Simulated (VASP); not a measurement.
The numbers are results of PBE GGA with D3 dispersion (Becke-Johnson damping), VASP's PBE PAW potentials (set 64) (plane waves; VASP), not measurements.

The input files of a VASP run:

POSCAR:
```
Ru slab of MoTe2/Ru
1
    7.0400000000     0.0000000000     0.0000000000
   -3.5200000000     6.0968190000     0.0000000000
    0.0000000000     0.0000000000    21.4200000000
Ru
28
Direct
  0.2380950000   0.0476190000   0.3523143489
  0.2380950000   0.0476190000   0.5500932488
  0.1904760000   0.2380950000   0.4499067512
  0.1904760000   0.2380950000   0.6476856511
  0.3809520000   0.4761900000   0.3523143489
  0.3809520000   0.4761900000   0.5500932488
  0.3333330000   0.6666670000   0.4499067512
  0.3333330000   0.6666670000   0.6476856511
  0.5238100000   0.9047620000   0.3523143489
  0.5238100000   0.9047620000   0.5500932488
  0.4761900000   0.0952380000   0.4499067512
  0.4761900000   0.0952380000   0.6476856511
  0.6666670000   0.3333330000   0.3523143489
  0.6666670000   0.3333330000   0.5500932488
  0.6190480000   0.5238100000   0.4499067512
  0.6190480000   0.5238100000   0.6476856511
  0.8095240000   0.7619050000   0.3523143489
  0.8095240000   0.7619050000   0.5500932488
  0.7619050000   0.9523810000   0.4499067512
  0.7619050000   0.9523810000   0.6476856511
  0.9523810000   0.1904760000   0.3523143489
  0.9523810000   0.1904760000   0.5500932488
  0.9047620000   0.3809520000   0.4499067512
  0.9047620000   0.3809520000   0.6476856511
  0.0952380000   0.6190480000   0.3523143489
  0.0952380000   0.6190480000   0.5500932488
  0.0476190000   0.8095240000   0.4499067512
  0.0476190000   0.8095240000   0.6476856511
```

INCAR:
```
PREC  =  Normal
SYSTEM  =  Ru slab of MoTe2/Ru
DIPOL  =  0.5 0.5 0.5
LORBIT  =  11   ! lm-projected
LDIPOL  =  .True.
LMAXMIX  =  4   ! l cut-off of mixed one-centre charges
LWAVE  =  .False.
SYMPREC  =  1E-4
LASPH  =  .True.
LCHARG  =  .False.
GGA  =  PE   ! PBE
LREAL  =  Auto
NELM  =  100   ! most electronic steps
ENCUT  =  350
ALGO  =  Normal
EDIFF  =  1E-6   ! SCF stop (eV)
SIGMA  =  0.1   ! width (eV)
LVHAR  =  .True.
IVDW  =  12   ! D3, Becke-Johnson
NELMIN  =  4
ISMEAR  =  1
IDIPOL  =  3
```

KPOINTS:
```
Automatic mesh
0
Gamma
 4 4 1
0 0 0
```

POTCAR, in this order: Ru (PBE.64 set). Program: vasp_std. Read from the step before: WAVECAR.

What VASP printed:

File OSZICAR:
```
       N       E                     dE             d eps       ncg     rms          rms(c)
DAV:   1    -0.244545040077E+03   -0.24455E+03   -0.19437E-05  1472   0.126E-02    0.120E-02
DAV:   2    -0.244545083383E+03   -0.43305E-04   -0.28336E-04  1536   0.576E-02    0.512E-02
DAV:   3    -0.244545034803E+03    0.48580E-04   -0.16291E-04  1586   0.458E-02    0.277E-03
DAV:   4    -0.244545035916E+03   -0.11129E-05   -0.89861E-06  1336   0.711E-03    0.206E-03
DAV:   5    -0.244545035934E+03   -0.17588E-07   -0.26289E-07   704   0.182E-03
   1 F= -.25786599E+03 E0= -.25785822E+03  d E =-.233040E-01
```

**OUTCAR**
```
------------------------ aborting loop because EDIFF is reached ----------------------------------------
 Edisp (eV)  -13.32096
  FORCE on cell =-STRESS in cart. coord.  units (eV):
  Direction    XX          YY          ZZ          XY          YZ          ZX
  --------------------------------------------------------------------------------------
  Total      -2.29208    -2.29208    -0.64888     0.00000    -0.00000     0.00000
  in kB      -3.99434    -3.99434    -1.13078     0.00000    -0.00000     0.00000
  external pressure =       -3.04 kB  Pullay stress =        0.00 kB
  volume of cell :      919.38
      direct lattice vectors                 reciprocal lattice vectors
     7.040000000  0.000000000  0.000000000     0.142045455  0.082009979  0.000000000
    -3.520000000  6.096819000  0.000000000     0.000000000  0.164019959  0.000000000
     0.000000000  0.000000000 21.420000000     0.000000000  0.000000000  0.046685341
 POSITION                                       TOTAL-FORCE (eV/Angst)
 -----------------------------------------------------------------------------------
      1.50857      0.29032      7.54657         0.000000      0.000000     -0.006978
      1.50857      0.29032     11.78300         0.000000     -0.000000     -0.013852
      0.50286      1.45162      9.63700        -0.000000      0.000000      0.013852
      0.50286      1.45162     13.87343        -0.000000     -0.000000      0.006978
      1.00571      2.90324      7.54657         0.000000      0.000000     -0.006978
      1.00571      2.90324     11.78300         0.000000     -0.000000     -0.013852
     -0.00000      4.06455      9.63700        -0.000000      0.000000      0.013852
     -0.00000      4.06455     13.87343         0.000000     -0.000000      0.006978
      0.50286      5.51617      7.54657         0.000000      0.000000     -0.006978
      0.50286      5.51617     11.78300         0.000000     -0.000000     -0.013852
      3.01714      0.58065      9.63700        -0.000000      0.000000      0.013852
      3.01714      0.58065     13.87343        -0.000000     -0.000000      0.006978
      3.52000      2.03227      7.54657        -0.000000      0.000000     -0.006978
      3.52000      2.03227     11.78300         0.000000     -0.000000     -0.013852
      2.51429      3.19357      9.63700        -0.000000      0.000000      0.013852
      2.51429      3.19357     13.87343        -0.000000     -0.000000      0.006978
      3.01714      4.64520      7.54657         0.000000      0.000000     -0.006978
      3.01714      4.64520     11.78300         0.000000     -0.000000     -0.013852
      2.01143      5.80649      9.63700        -0.000000      0.000000      0.013852
      2.01143      5.80649     13.87343        -0.000000     -0.000000      0.006978
      6.03429      1.16130      7.54657         0.000000      0.000000     -0.006978
      6.03429      1.16130     11.78300         0.000000     -0.000000     -0.013852
      5.02857      2.32260      9.63700        -0.000000      0.000000      0.013852
      5.02857      2.32260     13.87343        -0.000000     -0.000000      0.006978
     -1.50857      3.77422      7.54657         0.000000      0.000000     -0.006978
     -1.50857      3.77422     11.78300         0.000000     -0.000000     -0.013852
     -2.51429      4.93552      9.63700        -0.000000      0.000000      0.013852
     -2.51429      4.93552     13.87343        -0.000000     -0.000000      0.006978
 -----------------------------------------------------------------------------------
    total drift:                               -0.000000      0.000000     -0.000000
  FREE ENERGIE OF THE ION-ELECTRON SYSTEM (eV)
  ---------------------------------------------------
  free  energy   TOTEN  =      -257.8659917910 eV

  energy  without entropy=     -257.8426877839  energy(sigma->0) =     -257.85822379

 total charge

# of ion       s       p       d       tot
------------------------------------------
    1        0.632   0.645   6.591   7.868
    2        0.662   0.877   6.660   8.200
    3        0.662   0.877   6.660   8.200
    4        0.632   0.645   6.591   7.868
    5        0.632   0.645   6.591   7.868
    6        0.662   0.877   6.660   8.200
    7        0.662   0.877   6.660   8.200
    8        0.632   0.645   6.591   7.868
    9        0.632   0.645   6.591   7.868
   10        0.662   0.877   6.660   8.200
   11        0.662   0.877   6.660   8.200
   12        0.632   0.645   6.591   7.868
   13        0.632   0.645   6.591   7.868
   14        0.662   0.877   6.660   8.200
   15        0.662   0.877   6.660   8.200
   16        0.632   0.645   6.591   7.868
   17        0.632   0.645   6.591   7.868
   18        0.662   0.877   6.660   8.200
   19        0.662   0.877   6.660   8.200
   20        0.632   0.645   6.591   7.868
   21        0.632   0.645   6.591   7.868
   22        0.662   0.877   6.660   8.200
   23        0.662   0.877   6.660   8.200
   24        0.632   0.645   6.591   7.868
   25        0.632   0.645   6.591   7.868
   26        0.662   0.877   6.660   8.200
   27        0.662   0.877   6.660   8.200
   28        0.632   0.645   6.591   7.868
--------------------------------------------------
tot         18.121  21.317 185.514 224.952
```
(Selected blocks of OUTCAR.)

The cell is a thin slab with vacuum, built from Ru (hcp) and strained in the plane to fit MoTe2, so its energy and stress aren't those of an unstrained Ru surface.
